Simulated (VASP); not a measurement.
# SrHfN2 (P4/mmm) in VASP: settings compared, part 2 of 2

VASP 6.6.1. The steps go on from the part before.

## Step 3: Single point, PBE

File INCAR:

```
ALGO = Normal
EDIFF = 1E-6
ENCUT = 600
GGA = PE
GGA_COMPAT = F
ISIF = 2
ISMEAR = -1
LASPH = T
LCHARG = F
LREAL = F
LWAVE = F
NBANDS = 23
NELM = 120
PREC = Accurate
SIGMA = 0.02
```

File KPOINTS:

```
k-points
0
Gamma
  6 6 4
```

File POSCAR:

```
SrHfN2
1.0
    3.4477051202      0.0000000000      0.0000000000
    0.0000000000      3.4477051202      0.0000000000
    0.0000000000      0.0000000000      4.8007102497
Sr N Hf
1 2 1
Direct
    0.0000000000      0.0000000000      0.0000000000
    0.0000000000      0.0000000000      0.5000000000
    0.5000000000      0.5000000000      0.0000000000
    0.5000000000      0.5000000000      0.5000000000
```

Potentials or basis: VASP PAW PBE potentials, release 64 (Sr_sv, N, Hf_pv).

The run is started by

```
cat potpaw_PBE.64/Sr_sv/POTCAR potpaw_PBE.64/N/POTCAR potpaw_PBE.64/Hf_pv/POTCAR > POTCAR
mpirun -np 1 vasp_std > vasp.out
```

Wall time 68 s (1 thread of Intel Xeon 8259CL, shared host); peak memory 0.21 GiB.

It converged, with:

```yaml
Free_energy: -31.5404 eV
Pressure: 1.6 GPa
Band_gap_on_the_k_mesh: zero (bands 15 and 16 overlap by 0.59 eV)
```

Stress tensor (GPa, compression positive):
```
1.33 0.00 0.00
0.00 1.33 0.00
0.00 0.00 2.03
```

Levels at points of the mesh, in eV from the Fermi level:
```tsv
k point	band 11	band 12	band 13	band 14	band 15	band 16	band 17	band 18	band 19	band 20
(0.00, 0.00, 0.00)	-1.60	-1.60	-1.09	-0.32	0.24	0.24	2.03	2.03	2.40	2.98
(0.50, 0.00, 0.00)	-3.51	-2.50	-2.01	-1.57	-1.55	2.81	2.81	3.43	4.48	5.51
(0.50, 0.50, 0.00)	-2.91	-1.12	-0.46	-0.46	-0.34	0.16	0.16	4.48	4.53	4.78
(0.00, 0.00, 0.50)	-2.90	-1.83	-1.83	-0.83	-0.35	-0.35	2.76	3.05	3.23	3.83
(0.50, 0.00, 0.50)	-3.95	-3.71	-3.31	-2.06	-1.99	3.51	4.00	4.03	5.74	7.07
(0.50, 0.50, 0.50)	-3.31	-3.31	-2.32	-0.95	-0.95	2.70	2.70	4.57	4.79	5.32
```

Caveat: spin-orbit coupling is left out, which moves the levels of the heavy elements.

## Step 4: Single point, r2SCAN

POSCAR is that of step 3.

File INCAR.step1:

```
SYSTEM = SrHfN2
PREC     = Accurate       ! precision mode
ENCUT    = 660            ! plane-wave cutoff, eV
ISMEAR   = -1             ! smearing method
SIGMA    = 0.02           ! smearing width, eV
LREAL    = .FALSE.        ! projectors in reciprocal space
LASPH    = .TRUE.         ! aspherical terms in the spheres
NELM     = 120            ! most SCF steps
NBANDS   = 23             ! bands
GGA      = PE             ! functional
ALGO     = Normal         ! electronic algorithm
EDIFF    = 1E-5           ! SCF threshold, eV
LWAVE    = .TRUE.         ! write WAVECAR
LCHARG   = .FALSE.        ! write CHGCAR
GGA_COMPAT= .FALSE.
```

File INCAR.step2:

```
SYSTEM = SrHfN2
PREC     = Accurate       ! precision mode
ENCUT    = 660            ! plane-wave cutoff, eV
EDIFF    = 1E-6           ! SCF threshold, eV
ISMEAR   = -1             ! smearing method
SIGMA    = 0.02           ! smearing width, eV
LREAL    = .FALSE.        ! projectors in reciprocal space
LASPH    = .TRUE.         ! aspherical terms in the spheres
NELM     = 120            ! most SCF steps
ALGO     = Normal         ! electronic algorithm
ISIF     = 2              ! what is computed and relaxed
LWAVE    = .FALSE.        ! write WAVECAR
LCHARG   = .FALSE.        ! write CHGCAR
METAGGA  = R2SCAN         ! meta-GGA
LMIXTAU  = .TRUE.       
NBANDS   = 23             ! bands
ISTART   = 1            
GGA_COMPAT= .FALSE.
```

File KPOINTS:

```
Automatic mesh
0
G
  6 6 4
  0 0 0
```

Potentials or basis: VASP PAW PBE potentials, release 64 (Sr_sv, N, Hf_pv).

The run is started by

```
cat potpaw_PBE.64/Sr_sv/POTCAR potpaw_PBE.64/N/POTCAR potpaw_PBE.64/Hf_pv/POTCAR > POTCAR
cp INCAR.step1 INCAR
mpirun -np 1 vasp_std > vasp.out
cp INCAR.step2 INCAR
mpirun -np 1 vasp_std > vasp.out
```

OUTCAR:

```text
SYSTEM = SrHfN2
   PREC = Accurate
   ENCUT = 660
   EDIFF = 1E-6
   ISMEAR = -1
   LREAL = .FALSE.
   LASPH = .TRUE.
   NELM = 120
   ISIF = 2
   METAGGA = R2SCAN
   ISTART = 1

 ion  position               nearest neighbor table
   1  0.000  0.000  0.000-   2 2.40   2 2.40   3 2.44   3 2.44   3 2.44   3 2.44   4 3.42   4 3.42
                             4 3.42   4 3.42   4 3.42   4 3.42   4 3.42   4 3.42
   2  0.000  0.000  0.500-   1 2.40   1 2.40   4 2.44   4 2.44   4 2.44   4 2.44
   3  0.500  0.500  0.000-   4 2.40   4 2.40   1 2.44   1 2.44   1 2.44   1 2.44
[... 822 lines left out ...]
 [... further k-points ...]
[... 5 lines left out ...]
  --------------------------------------------------------------------------------------
  -------------------------------------------------------------------------------------
  Total       -0.0718096     -0.0718096     -0.1342473      0.0000000      0.0000000      0.0000000
  in kB       -2.0161724     -2.0161724     -3.7692104      0.0000000      0.0000000      0.0000000
  external PRESSURE =      -2.6005184 kB  Pullay stress =       0.0000000 kB

 VOLUME and BASIS-vectors are now :
 -----------------------------------------------------------------------------
  energy-cutoff  :      660.00
  volume of cell :       57.06
      direct lattice vectors                 reciprocal lattice vectors
     3.447705120  0.000000000  0.000000000     0.290048007  0.000000000  0.000000000
     0.000000000  3.447705120  0.000000000     0.000000000  0.290048007  0.000000000
     0.000000000  0.000000000  4.800710250     0.000000000  0.000000000  0.208302511

 POSITION                                       TOTAL-FORCE (eV/Angst)
 -----------------------------------------------------------------------------------
      0.00000      0.00000      0.00000         0.000000      0.000000      0.000000
      0.00000      0.00000      2.40036         0.000000      0.000000      0.000000
      1.72385      1.72385      0.00000         0.000000      0.000000      0.000000
      1.72385      1.72385      2.40036         0.000000      0.000000      0.000000
 -----------------------------------------------------------------------------------
    total drift:                                0.000000      0.000000     -0.000000

  FREE ENERGIE OF THE ION-ELECTRON SYSTEM (eV)
  ---------------------------------------------------
  free  energy   TOTEN  =       -82.6483794550 eV

  energy  without entropy=      -82.6473628206  energy(sigma->0) =      -82.64787114
```

Run time: 4.9 min. Hardware: 1 thread of Intel Xeon 8259CL, shared host; peak memory 0.23 GiB.

What came out:

- Free energy: -82.6484 eV
- Pressure: -0.3 GPa
- Band gap on the k mesh: zero (bands 15 and 16 overlap by 0.60 eV)

Stress tensor (GPa, compression positive):
```
-0.20  0.00  0.00
 0.00 -0.20  0.00
 0.00  0.00 -0.38
```

Caveat: the PAW data sets were made with another functional, which shifts forces and pressure a little; spin-orbit coupling is left out, which moves the levels of the heavy elements.
